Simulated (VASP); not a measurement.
# MgAs2C (R3m) in VASP: a series of runs

The runs below take MgAs2C through single point, with PBE.

Program: VASP 6.6.1. These are calculated values, not measurements. Logs are shortened: lines on timing, memory, paths and dates and some standing lists are left out, and cuts for length are marked.

## 1. Starting point

It takes space group R3m (No. 160, trigonal). The conventional cell has a = 3.078 Å, b = 3.078 Å, c = 26.210 Å, α = 90.00°, β = 90.00°, γ = 120.00°. Mg (site symmetry 3m) is surrounded by 1 As at 2.90 Å and 6 Mg at 3.08 Å. Around C (site symmetry 3m) lie 4 As at 1.99 to 2.00 Å. As (site symmetry 3m) has 1 C at 1.99 Å as nearest neighbours. Around As (site symmetry 3m) lie 3 C at 2.00 Å.

The cell was built by a generator and needn't be a form met in nature.

## 2. Single point, PBE

The input, INCAR:

```
SYSTEM = MgAs2C
PREC = Accurate
ENCUT = 520
EDIFF = 1E-7
ISMEAR = -1
SIGMA = 0.02
LREAL = .False.
LASPH = .True.
NELM = 100
ALGO = Fast
ISIF = 2
LWAVE = .False.
LCHARG = .False.
GGA = PE
NBANDS = 16
```

The input, KPOINTS:

```
Automatic mesh
0
Gamma
  6 6 6
  0 0 0
```

The input, POSCAR:

```
MgAs2C
1.0
    1.5390595468      0.8885764436      8.7365915422
   -1.5390595468      0.8885764436      8.7365915422
    0.0000000000     -1.7771528874      8.7365915421
Mg C As
1 1 2
Direct
    0.9736400220     -0.0263599780     -0.0263599780
    0.4946589902      0.4946589902      0.4946589902
    0.4188659005      0.4188659005      0.4188659005
    0.8628350872      0.8628350872      0.8628350872
```

Potentials or basis: VASP PAW PBE potentials, release 64 (Mg, C, As).

On the command line:

```sh
$ cat potpaw_PBE.64/Mg/POTCAR potpaw_PBE.64/C/POTCAR potpaw_PBE.64/As/POTCAR > POTCAR
$ mpirun -np 1 vasp_std > vasp.out
```

OUTCAR:

```text
SYSTEM = MgAs2C
   PREC = Accurate
   ENCUT = 520
   EDIFF = 1E-7
   ISMEAR = -1
   LREAL = .False.
   LASPH = .True.
   NELM = 100
   ISIF = 2
   GGA = PE

 ion  position               nearest neighbor table
   1  0.974  0.974  0.974-   4 2.90
   2  0.495  0.495  0.495-   3 1.99   4 2.00   4 2.00   4 2.00
   3  0.419  0.419  0.419-   2 1.99
   4  0.863  0.863  0.863-   2 2.00   2 2.00   2 2.00   1 2.90

  LATTYP: Found a trigonal (rhomboedric) cell.
 ALAT       =     8.9155091924
 COS(alpha) =     0.9403996874

  Lattice vectors:

 A1 = (   1.5390595468,   0.8885764436,   8.7365915422)
 A2 = (  -1.5390595468,   0.8885764436,   8.7365915422)
 A3 = (   0.0000000000,  -1.7771528874,   8.7365915421)

Analysis of symmetry for initial positions (statically):
=====================================================================
 Subroutine PRICEL returns:
 Original cell was already a primitive cell.

 Routine SETGRP: Setting up the symmetry group for a
 trigonal (rhombohedral) supercell.

 Subroutine GETGRP returns: Found  6 space group operations
 (whereof  6 operations were pure point group operations)
 out of a pool of 12 trial point group operations.

The static configuration has the point symmetry C_3v.

Analysis of symmetry for dynamics (positions and initial velocities):
=====================================================================
 Subroutine PRICEL returns:
 Original cell was already a primitive cell.

 Routine SETGRP: Setting up the symmetry group for a
 trigonal (rhombohedral) supercell.

 Subroutine GETGRP returns: Found  6 space group operations
 (whereof  6 operations were pure point group operations)
 out of a pool of 12 trial point group operations.

The dynamic configuration has the point symmetry C_3v.

 Subroutine INISYM returns: Found  6 space group operations
 (whereof  6 operations are pure point group operations),
 and found     1 'primitive' translations

----------------------------------------------------------------------------------------

                                     Primitive cell

  volume of cell :      71.6875

  direct lattice vectors                    reciprocal lattice vectors
     1.539059547  0.888576444  8.736591542     0.324873720  0.187565930  0.038153705
    -1.539059547  0.888576444  8.736591542    -0.324873720  0.187565930  0.038153705
     0.000000000 -1.777152887  8.736591542     0.000000000 -0.375131859  0.038153705

  length of vectors
     8.915509192  8.915509192  8.915509192     0.377067125  0.377067125  0.377067125

  position of ions in fractional coordinates (direct lattice)
     0.973640022  0.973640022  0.973640022
     0.494658990  0.494658990  0.494658990
     0.418865901  0.418865901  0.418865901
     0.862835087  0.862835087  0.862835087

  ion indices of the primitive-cell ions
   primitive index   ion index
                 1           1
                 2           2
                 3           3
                 4           4

----------------------------------------------------------------------------------------

 KPOINTS: Automatic mesh

Automatic generation of k-mesh.
 Grid dimensions read from file:
 generate k-points for:    6    6    6

 Generating k-lattice:

  Cartesian coordinates                     Fractional coordinates (reciprocal lattice)
     0.054145620  0.031260988  0.006358951     0.166666667  0.000000000  0.000000000
    -0.054145620  0.031260988  0.006358951     0.000000000  0.166666667  0.000000000
     0.000000000 -0.062521977  0.006358951     0.000000000  0.000000000  0.166666667

  Length of vectors
     0.062844521  0.062844521  0.062844521

  Shift w.r.t. Gamma in fractional coordinates (k-lattice)
     0.000000000  0.000000000  0.000000000

 Subroutine IBZKPT returns following result:
 ===========================================

 Found     32 irreducible k-points:

 Following reciprocal coordinates:
            Coordinates               Weight
  0.000000  0.000000  0.000000      1.000000
  0.166667  0.000000  0.000000      6.000000
  0.333333  0.000000 -0.000000      6.000000
  0.500000 -0.000000 -0.000000      3.000000
  0.166667  0.166667  0.000000      6.000000
  0.333333  0.166667  0.000000     12.000000
[... 16 lines left out ...]
  0.500000  0.500000  0.166667      6.000000
 -0.333333  0.500000  0.166667     12.000000
 [... further k-points ...]
   k-points           NKPTS =     32   k-points in BZ     NKDIM =     32   number of bands    NBANDS=     16
   number of dos      NEDOS =    301   number of ions     NIONS =      4
   total plane-waves  NPLWV = 343000
   dimension x,y,z NGX =    70 NGY =   70 NGZ =   70
   dimension x,y,z NGXF=   140 NGYF=  140 NGZF=  140
   ions per type =               1   1   2
   NGX,Y,Z   is equivalent  to a cutoff of  13.05, 13.05, 13.05 a.u.
   NGXF,Y,Z  is equivalent  to a cutoff of  26.11, 26.11, 26.11 a.u.
 SYSTEM =  MgAs2C
   PREC   = accura    normal or accurate (medium, high low for compatibility)
   ISTART =      0    job   : 0-new  1-cont  2-samecut
   ICHARG =      2    charge: 1-file 2-atom 10-const
   ISPIN  =      1    spin polarized calculation?
   LNONCOLLINEAR =      F non collinear calculations
   LSORBIT =      F    spin-orbit coupling
   LASPH  =      T    aspherical Exc in radial PAW
   ENCUT  =  520.0 eV  38.22 Ry    6.18 a.u.  16.58 16.58 16.58*2*pi/ulx,y,z
   NELM   =    100;   NELMIN=  2; NELMDL= -5     # of ELM steps
   EDIFF  = 0.1E-06   stopping-criterion for ELM
   LREAL  =      F    real-space projection
   EDIFFG = 0.1E-05   stopping-criterion for IOM
   NSW    =      0    number of steps for IOM
   IBRION =     -1    ionic relax: 0-MD 1-quasi-New 2-CG
   NFREE  =      0    steps in history (QN), initial steepest desc. (CG)
   ISIF   =      2    stress and relaxation
   ISYM   =      2    0-nonsym 1-usesym 2-fastsym
   POTIM  = 0.5000    time-step for ionic-motion
   TEBEG  =    0.0;   TEEND  =   0.0 temperature during run
   PSTRESS=    0.0 pullay stress
   NELECT =      16.0000    total number of electrons
   NUPDOWN=      -1.0000    fix difference up-down
   EMIN   =  10.00;   EMAX   =-10.00  energy-range for DOS
   EFERMI =   0.00;   METHOD = LEGACY
   ISMEAR =    -1;   SIGMA  =   0.02  broadening in eV -4-tet -1-fermi 0-gaus
   EFERMI_NEDOS =   21; number of points for ismear=-14 and -15
   IALGO  =     68    algorithm
   IMIX   =      4    mixing-type and parameters
     AMIX     =   0.40;   BMIX     =  1.00
     AMIX_MAG =   1.60;   BMIX_MAG =  1.00
  volume/ion in A,a.u.               =      17.92       120.94
  Fermi-wavevector in a.u.,A,eV,Ry     =   0.993041  1.876575 13.417107  0.986130
  Thomas-Fermi vector in A             =   2.124895
   LORBIT       =      0    0 simple, 1 ext, 2 COOP (PROOUT), +10 PAW based schemes
   GGA     = PE    functional components
   LHFCALC =     F    Hartree Fock is set to
   AEXX    =    0.0000 exact exchange contribution
   IVDW    =     0    specifies the selected vdW correction
   LEPSILON=     F    determine dielectric tensor
   LRPA    =     F    only Hartree local field effects (RPA)
 non-spin polarized calculation
 RMM-DIIS sequential band-by-band and
  energy-cutoff  :      520.00
  volume of cell :       71.69
 maximum number of plane-waves:      1950
 NGX is ok and might be reduce to    70
   NGX = 33   NGY = 33   NGZ = 33

 number of electron      16.0000000 magnetization

 Free energy of the ion-electron system (eV)
  ---------------------------------------------------
  ext. energy  EPLUGINS =         0.00000000
  ---------------------------------------------------
  free energy    TOTEN  =       -18.06309295 eV

  energy without entropy =      -18.05825331  energy(sigma->0) =      -18.06067313

 E-fermi :   4.8439     XC(G=0):  -9.7715

 val. band max:        4.8383119417   @ k =   0.5000  -0.0000  -0.0000
 cond. band min:       4.8709546606   @ k =  -0.1667   0.3333   0.1667
 fundamental gap:      0.0326427189
 Fermi energy:         4.8438847185

 k-point     1 :       0.0000    0.0000    0.0000
  band No.  band energies     occupation
      1     -12.4498      2.00000
      2      -8.1827      2.00000
      3      -3.5230      2.00000
      4       0.7521      2.00000
      5       1.1108      2.00000
      6       2.7295      2.00000
[... 8 lines left out ...]
     15      14.6431      0.00000
     16      16.0362      0.00000

 k-point     2 :       0.1667    0.0000    0.0000
  band No.  band energies     occupation
      1     -11.9470      2.00000
      2      -7.7165      2.00000
      3      -3.1232      2.00000
      4       0.2344      2.00000
      5       1.0212      2.00000
      6       1.8299      2.00000
[... 8 lines left out ...]
     15      13.6071      0.00000
     16      14.2813      0.00000

 k-point     3 :       0.3333    0.0000   -0.0000
  band No.  band energies     occupation
      1     -10.5013      2.00000
      2      -6.5511      2.00000
      3      -3.8710      2.00000
      4      -1.2130      2.00000
      5       0.9903      2.00000
      6       1.1446      2.00000
[... 8 lines left out ...]
     15      11.6769      0.00000
     16      13.1030      0.00000

 k-point     4 :       0.5000   -0.0000   -0.0000
  band No.  band energies     occupation
      1      -8.9682      2.00000
      2      -6.7748      2.00000
      3      -4.8000      2.00000
      4      -0.4678      2.00000
      5       0.2603      2.00000
      6       0.5759      2.00000
[... 8 lines left out ...]
     15      11.1488      0.00000
     16      13.0061      0.00000

 k-point     5 :       0.1667    0.1667    0.0000
  band No.  band energies     occupation
      1     -11.9469      2.00000
      2      -7.7178      2.00000
      3      -3.1067      2.00000
      4       0.2245      2.00000
      5       0.8368      2.00000
      6       2.0244      2.00000
[... 8 lines left out ...]
     15      13.4909      0.00000
     16      14.0613      0.00000

 k-point     6 :       0.3333    0.1667    0.0000
  band No.  band energies     occupation
      1     -10.9663      2.00000
      2      -6.8752      2.00000
      3      -3.0243      2.00000
      4      -1.1546      2.00000
      5       0.2132      2.00000
      6       1.2335      2.00000
[... 8 lines left out ...]
     15      11.8866      0.00000
     16      12.7330      0.00000
[... 267 lines left out ...]
 k-point    21 :      -0.3333    0.3333    0.1667
  band No.  band energies     occupation
      1      -9.2150      2.00000
      2      -6.2615      2.00000
      3      -4.5843      2.00000
      4      -1.2648      2.00000
      5       0.0552      2.00000
      6       0.5976      2.00000
[... 8 lines left out ...]
     15      11.1994      0.00000
     16      11.8612      0.00000

 k-point    22 :      -0.1667    0.3333    0.1667
  band No.  band energies     occupation
      1      -9.2154      2.00000
      2      -6.2581      2.00000
      3      -4.5848      2.00000
      4      -1.2711      2.00000
      5      -0.0511      2.00000
      6       0.6748      2.00000
[... 8 lines left out ...]
     15      11.3532      0.00000
     16      11.9276      0.00000

 k-point    23 :       0.5000    0.5000    0.1667
  band No.  band energies     occupation
      1     -10.5008      2.00000
      2      -6.5588      2.00000
      3      -3.8641      2.00000
      4      -1.0774      2.00000
      5       0.8595      2.00000
      6       0.9902      2.00000
[... 8 lines left out ...]
     15      11.9537      0.00000
     16      12.7308      0.00000

 k-point    24 :      -0.3333    0.5000    0.1667
  band No.  band energies     occupation
      1      -9.2150      2.00000
      2      -6.2610      2.00000
      3      -4.5858      2.00000
      4      -1.2651      2.00000
      5       0.0423      2.00000
      6       0.6179      2.00000
[... 8 lines left out ...]
     15      11.5390      0.00000
     16      12.1844      0.00000

 [... further k-points ...]

------------------------ aborting loop because EDIFF is reached ----------------------------------------

  FORCE on cell =-STRESS in cart. coord.  units (eV):
  Direction    XX          YY          ZZ          XY          YZ          ZX
  --------------------------------------------------------------------------------------
  -------------------------------------------------------------------------------------
  Total        1.0468475      1.0468475      0.5247169      0.0000000      0.0000000      0.0000000
  in kB       23.3964787     23.3964787     11.7271402      0.0000000      0.0000000      0.0000000
  external PRESSURE =      19.5066992 kB  Pullay stress =       0.0000000 kB

 VOLUME and BASIS-vectors are now :
 -----------------------------------------------------------------------------
  energy-cutoff  :      520.00
  volume of cell :       71.69
      direct lattice vectors                 reciprocal lattice vectors
     1.539059547  0.888576444  8.736591542     0.324873720  0.187565930  0.038153705
    -1.539059547  0.888576444  8.736591542    -0.324873720  0.187565930  0.038153705
     0.000000000 -1.777152887  8.736591542     0.000000000 -0.375131859  0.038153705

 POSITION                                       TOTAL-FORCE (eV/Angst)
 -----------------------------------------------------------------------------------
      0.00000     -0.00000     25.51889         0.000000     -0.000000      0.061120
      0.00000     -0.00000     12.96490         0.000000      0.000000     -0.146634
      0.00000     -0.00000     10.97838         0.000000      0.000000     -0.312560
      0.00000     -0.00000     22.61471         0.000000     -0.000000      0.398074
 -----------------------------------------------------------------------------------
    total drift:                                0.000000      0.000000      0.000321

  FREE ENERGIE OF THE ION-ELECTRON SYSTEM (eV)
  ---------------------------------------------------
  free  energy   TOTEN  =       -18.0630929460 eV

  energy  without entropy=      -18.0582533095  energy(sigma->0) =      -18.06067313
```

Run time: 6.7 min. Hardware: 1 thread of Intel Xeon Platinum 8375C at 2.90GHz (Ice Lake), shared host; peak memory 0.64 GiB.

Results:

```
Free energy            : -18.0631 eV
Pressure               : 2.0 GPa
Largest force          : 0.398 eV/Å
Band gap on the k mesh : none (metal or under the smearing width)
```

Forces on the atoms (eV/Å):
```
Mg   0.000  0.000  0.061
C    0.000  0.000 -0.147
As   0.000  0.000 -0.313
As   0.000  0.000  0.398
```

Caveat: the k mesh is coarse (spacing up to 0.39 Å⁻¹), so the values aren't converged.

(Continued in part 2 of 2.)
